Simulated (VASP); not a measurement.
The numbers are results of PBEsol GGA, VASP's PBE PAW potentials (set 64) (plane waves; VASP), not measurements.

A VASP calculation is set up with these files.

**POSCAR**
```
GaS
32.0437790
  0.1112526806   0.0000000000   0.0000000000
 -0.0556263403   0.0963476543   0.0000000000
  0.0000000000   0.0000000000   0.5000000049
Ga S
4 4
Cartesian
 -0.0000000556   0.0642318016   0.1629458231
  0.0556263959   0.0321158526   0.3370541818
  0.0556263959   0.0321158526   0.4129458255
 -0.0000000556   0.0642318016   0.0870541793
 -0.0000000556   0.0642318016   0.4468562576
  0.0556263959   0.0321158526   0.0531437473
  0.0556263959   0.0321158526   0.1968562551
 -0.0000000556   0.0642318016   0.3031437498
```

INCAR:
```
# general
SYSTEM  = GaS
PREC    = Accurate
ENCUT   = 400
LREAL   = .FALSE.
LASPH   = .TRUE.
NBANDS  = 135

# electronic loop
EDIFF   = 1E-7
NELM    = 100
ALGO    = Normal
LMAXMIX = 4

# smearing
ISMEAR  = 0
SIGMA   = 0.01

# functional
GGA     = PS

# output
LWAVE   = .FALSE.
LCHARG  = .FALSE.
NEDOS   = 1001

# other
LOPTICS = .TRUE.
CSHIFT  = 0.1
```

KPOINTS:
```
K-points
0
G
13 13 3
```

POTCAR, in this order: Ga_d S (PBE.64 set). Program: vasp_std.

Output of the run:

**OSZICAR**
```
       N       E                     dE             d eps       ncg     rms          rms(c)
DAV:   1     0.671713980078E+03    0.67171E+03   -0.17949E+04 15123   0.704E+02
DAV:   2     0.861387500341E+02   -0.58558E+03   -0.48439E+03 11340   0.249E+02
DAV:   3    -0.310689683455E+02   -0.11721E+03   -0.11266E+03 14145   0.771E+01
DAV:   4    -0.370243394193E+02   -0.59554E+01   -0.59176E+01 13129   0.180E+01
DAV:   5    -0.371441516071E+02   -0.11981E+00   -0.11977E+00 16680   0.252E+00    0.129E+01
DAV:   6    -0.363094540847E+02    0.83470E+00   -0.22360E-01 19160   0.668E+00    0.873E+00
DAV:   7    -0.361953703501E+02    0.11408E+00   -0.29153E-01 13776   0.172E+00    0.927E-01
DAV:   8    -0.361877806492E+02    0.75897E-02   -0.64225E-02 13752   0.948E-01    0.970E-01
DAV:   9    -0.361886985861E+02   -0.91794E-03   -0.75325E-03 13432   0.232E-01    0.431E-01
DAV:  10    -0.361883466540E+02    0.35193E-03   -0.75535E-04 14496   0.831E-02    0.824E-02
DAV:  11    -0.361884986693E+02   -0.15202E-03   -0.18254E-04 12673   0.286E-02    0.681E-02
DAV:  12    -0.361884902237E+02    0.84456E-05   -0.11231E-05 14976   0.990E-03    0.422E-02
DAV:  13    -0.361884954616E+02   -0.52379E-05   -0.50491E-06 12529   0.460E-03    0.259E-03
DAV:  14    -0.361884959407E+02   -0.47913E-06   -0.36609E-07 13617   0.163E-03    0.156E-03
DAV:  15    -0.361884960800E+02   -0.13930E-06   -0.15332E-07 11858   0.870E-04    0.630E-04
DAV:  16    -0.361884960641E+02    0.15887E-07   -0.72419E-09 11449   0.229E-04
   1 F= -.36188496E+02 E0= -.36188496E+02  d E =-.777568E-19
 imaginary and real dielectric function
```

### OUTCAR
```
------------------------ aborting loop because EDIFF is reached ----------------------------------------
  FORCE on cell =-STRESS in cart. coord.  units (eV):
  Direction    XX          YY          ZZ          XY          YZ          ZX
  --------------------------------------------------------------------------------------
  Total       -0.1340073     -0.1340073     -0.0339825     -0.0000000      0.0000000      0.0000000
  in kB       -1.2175485     -1.2175487     -0.3087543     -0.0000000      0.0000000      0.0000000
  external PRESSURE =      -0.9146172 kB  Pullay stress =       0.0000000 kB
  volume of cell :      176.34
      direct lattice vectors                 reciprocal lattice vectors
     3.564956310  0.000000000  0.000000000     0.280508347  0.161951558  0.000000000
    -1.782478155  3.087342940  0.000000000     0.000000000  0.323903116  0.000000000
     0.000000000  0.000000000 16.021889656     0.000000000  0.000000000  0.062414610
  FREE ENERGIE OF THE ION-ELECTRON SYSTEM (eV)
  ---------------------------------------------------
  free  energy   TOTEN  =       -36.1884960641 eV

  energy  without entropy=      -36.1884960641  energy(sigma->0) =      -36.18849606

 plasma frequency squared (from intraband transitions) (eV^2)
  --------------------------------------------------------------------------------------
       0.000       0.000      -0.000
       0.000       0.000       0.000
       0.000      -0.000       0.000

 plasma frequency squared (from interband transitions, int dw w eps(2)(w)) (eV^2)
  --------------------------------------------------------------------------------------
     299.117       0.000       0.000       0.000       0.000       0.000
       0.000      -0.000     299.117       0.000       0.000      -0.000
       0.000      -0.000       0.000       0.000     298.347       0.000
```
(Selected blocks of OUTCAR.)

**OUTCAR**
```
 val. band max:        3.4335624734   @ k =   0.0000   0.0000   0.0000

 cond. band min:       5.1902564692   @ k =   0.4615  -0.0000   0.0000


 Fermi energy:         3.4906542020

 k-point     1 :       0.0000    0.0000    0.0000
  band No.  band energies     occupation
      1     -11.3198      2.00000
      2     -11.3168      2.00000
      3     -11.1745      2.00000
      4     -11.1744      2.00000
      5     -11.1744      2.00000
      6     -11.1744      2.00000
      7     -11.1150      2.00000
      8     -11.1150      2.00000
      9     -11.1149      2.00000
     10     -11.1149      2.00000
     11     -11.0851      2.00000
     12     -11.0851      2.00000
     13     -11.0851      2.00000
     14     -11.0851      2.00000
     15     -11.0584      2.00000
     16     -11.0423      2.00000
     17     -10.9251      2.00000
     18     -10.9251      2.00000
     19     -10.9249      2.00000
     20     -10.9249      2.00000
     21     -10.6024      2.00000
     22     -10.4956      2.00000
     23     -10.2509      2.00000
     24     -10.1401      2.00000
     25      -3.3720      2.00000
     26      -3.0637      2.00000
     27      -0.8967      2.00000
     28      -0.0299      2.00000
     29       2.0784      2.00000
     30       2.0784      2.00000
     31       2.1337      2.00000
     32       2.1337      2.00000
     33       2.1786      2.00000
     34       2.1786      2.00000
     35       2.2360      2.00000
     36       2.2360      2.00000
     37       2.2583      2.00000
     38       3.4336      2.00000
     39       5.3711      0.00000
     40       5.9552      0.00000
     41       6.5294      0.00000
     42       6.6437      0.00000
     43       8.2875      0.00000
     44       8.2876      0.00000
     45       8.3530      0.00000
     46       8.3531      0.00000
     47       9.4847      0.00000
     48       9.4848      0.00000
     49       9.6008      0.00000
     50       9.6008      0.00000
     51       9.9105      0.00000
...
```

The dielectric response may not be converged in the k-mesh; for small gaps it tends to come out too large. Without a dispersion term in the relaxation, distances and binding between the weakly bound layers, chains or molecules are unreliable, and so is what depends on them.

The structure comes from a computed database's GaS entry (P6_3/mmc); how it stands against other phases isn't given here. It was relaxed first.
